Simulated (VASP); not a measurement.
# Settings for TiO₂: screened Coulomb integrals of an active space by constrained RPA

TiO₂, molecule in box, 3 atoms in the cell. PBE, constrained RPA for the effective Coulomb interaction; PAW potentials O_GW, Ti_sv_GW (PBE set). VASP 6.6.1.

Wanted: Hubbard u within 0.1 eV; bare hubbard u within 0.2 eV.

Target states: HOMO and LUMO.

POSCAR of the starting run:
```
TiO2
1.0
    6.9800000000      0.0000000000      0.0000000000
    0.0000000000      6.4200000000      0.0000000000
    0.0000000000      0.0000000000      6.2200000000
O Ti
2 1
Direct
    0.6416260700      0.6106542100      0.5981350500
    0.3583739300      0.3979439200      0.4018649500
    0.5290186100      0.3893457900      0.5799678400
```

The series start from Empty bands asked for: 90; Cutoff of the response function (eV): 80; Plane-wave cutoff (eV): 420; Room around the molecule (Å): 5. Each series keeps the choices made before it, and each single choice may use up half of a tolerance. Times cover all steps of a run.

## Empty bands asked for

| Empty bands asked for | Hubbard u (eV) | Bare hubbard u (eV) | Time (s) |
|---|---|---|---|
| 15 | 8.26 | 10.89 | 588 |
| 40 | 7.77 | 10.89 | 478 |
| 90 | 7.63 | 10.89 | 437 |
| 180 | 7.59 | 10.89 | 475 |
| 320 (reference) | 7.58 | 10.89 | 434 |

Chosen: 180, the loosest value from which every tighter one stays within half of the tolerance.

## Cutoff of the response function (eV)

| Cutoff of the response function (eV) | Hubbard u (eV) | Bare hubbard u (eV) | Time (s) |
|---|---|---|---|
| 50 | 7.73 | 10.89 | 473 |
| 80 | 7.59 | 10.89 | 475 |
| 120 | 7.53 | 10.89 | 477 |
| 180 (reference) | 7.51 | 10.89 | 493 |

Chosen: 120.

## Plane-wave cutoff (eV)

| Plane-wave cutoff (eV) | Hubbard u (eV) | Bare hubbard u (eV) | Time (s) |
|---|---|---|---|
| 280 | 7.43 | 10.69 | 77 |
| 350 | 7.49 | 10.83 | 207 |
| 420 (reference) | 7.53 | 10.89 | 477 |

Chosen: 350.

## Room around the molecule (Å)

| Room around the molecule (Å) | Hubbard u (eV) | Bare hubbard u (eV) | Time (s) |
|---|---|---|---|
| 3.5 | 6.30 | 11.39 | 40 |
| 4.25 | 7.09 | 11.00 | 82 |
| 5 | 7.49 | 10.83 | 207 |
| 6 (reference) | 7.77 | 10.81 | 774 |

Chosen: 6; the next looser run is off by more than half of the tolerance, so convergence isn't shown beyond this value.

Also changed on the way: bands in all (NBANDS): 192.

## All choices together

| Input | Hubbard u (eV) | Bare hubbard u (eV) |
|---|---|---|
| defaults (naive) | 8.64 | 10.88 |
| chosen settings | 7.77 | 10.81 |
| reference settings throughout | 7.75 | 10.85 |

The chosen settings stay within the tolerance of the reference run, but the reference itself isn't shown to be converged in: Room around the molecule (Å).

## The input

INCAR.step1:
```
SYSTEM = TiO2
ENCUT = 350
PREC = Accurate
ISMEAR = -1
SIGMA = 0.02
LASPH = .True.
EDIFF = 1E-7
GGA = PE
ALGO = Normal
NELM = 150
LWAVE = .True.
LCHARG = .False.
```

INCAR.step2, as INCAR.step1 but for:
```
- ALGO = Normal
- NELM = 150
+ ALGO = Exact
+ NELM = 1
+ NBANDS = 192
+ LOPTICS = .True.
```

INCAR.step3:
```
SYSTEM = TiO2
ENCUT = 350
PREC = Accurate
ISMEAR = -1
SIGMA = 0.02
LASPH = .True.
GGA = PE
ALGO = CRPA
NBANDS = 192
ENCUTGW = 120
PRECFOCK = Fast
LOCALIZED_BASIS = BLOCH
LWAVE = .False.
LCHARG = .False.
NCRPA_BANDS = 12 13
NTARGET_STATES = 12 13
```

KPOINTS:
```
k-points
0
Gamma
  1 1 1
```

POSCAR:
```
TiO2
1.0
    7.9800000000      0.0000000000      0.0000000000
    0.0000000000      7.4200000000      0.0000000000
    0.0000000000      0.0000000000      7.2200000000
O Ti
2 1
Direct
    0.6238784400      0.5957412400      0.5845429400
    0.3761215600      0.4116981100      0.4154570600
    0.5253822000      0.4042587600      0.5688919600
```

Commands (each step's output is kept before the next begins):
```
cat potpaw_PBE.64/O_GW/POTCAR potpaw_PBE.64/Ti_sv_GW/POTCAR > POTCAR
cp INCAR.step1 INCAR
mpirun -np 4 vasp_std > vasp.out
cp INCAR.step2 INCAR
mpirun -np 4 vasp_std > vasp.out
cp INCAR.step3 INCAR
mpirun -np 4 vasp_std > vasp.out
```

The chosen input took VASP 6.6.1 774 s on 4 cores (AMD EPYC 7571), a shared host.

## An input that fails: response cutoff far too low

It runs to its end, but against the unchanged starting input it is off by 0.92 eV in the Hubbard u, 0.00 eV in the bare hubbard u.

Changes against the starting input:
```
(step 3)
- ENCUTGW = 80
+ ENCUTGW = 8
```
